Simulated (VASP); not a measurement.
An input for the unnamed code (written as the equivalent of a VASP run, and not itself run):

Unnamed-code input:
```yaml
crystal:
  lattice:
    - [0.0000000, 2.0532028, 2.0532028]
    - [2.0532028, 0.0000000, 2.0532028]
    - [2.0532028, 2.0532028, 0.0000000]
  atoms:
    - { symbol: V, position: [0.0000000, 0.0000000, 0.0000000] }
    - { symbol: N, position: [0.5000000, 0.5000000, 0.5000000] }
kpoints:
  mp_grid: { grid: [14, 14, 14] }
hamiltonian:
  xc: r2scan
  pseudopotentials: { kind: paw }
scf:
  occupations: { method: methfessel_paxton, width: 0.1 }
  max_iter: 100
relax:
  max_steps: 60
  f_tol: 0.01
  cell: {}
output: { forces: true, stress: true, eigenvalues: true }
```

**Question.** Write the VASP files for the same calculation (r2SCAN).

**Answer.** This is not unique; one that fits is 
**POSCAR**
```
VN
1.0
  0.0000000000   2.0532028351   2.0532028351
  2.0532028351   0.0000000000   2.0532028351
  2.0532028351   2.0532028351   0.0000000000
V N
1 1
Cartesian
  0.0000000000   0.0000000000   0.0000000000
  2.0532028351   2.0532028351   2.0532028351
```

INCAR:
```
! general
SYSTEM   =  VN
PREC     =  Accurate
ENCUT    =  520
LREAL    =  .False.
LASPH    =  .True.

! electronic loop
EDIFF    =  1E-6
NELM     =  100
ALGO     =  Normal
LMAXMIX  =  4
LMIXTAU  =  .True.

! smearing
ISMEAR   =  1
SIGMA    =  0.1

! functional
METAGGA  =  R2SCAN

! ions
IBRION   =  2
NSW      =  60
ISIF     =  3
EDIFFG   =  -0.01

! output
LWAVE    =  .False.
LCHARG   =  .False.
```

### KPOINTS
```
Automatic mesh
0
Gamma
14 14 14
0 0 0
```

POTCAR, in this order: V_sv N (PBE.64 set). Program: vasp_std.

Limits of the translation: each code has its own PAW files, so the cut-off isn't converted (ENCUT is set for VASP's; basis.ecutwfc is left out, and the unnamed code then takes the one that its files recommend); the unnamed code stops its SCF on the density residual and VASP on the energy change (EDIFF).

The compound is VN in the rock salt structure, which distorts at low temperature. This run relaxes it. Symmetry was kept, so distortions that lower it aren't found. The start is the result of an earlier pass.
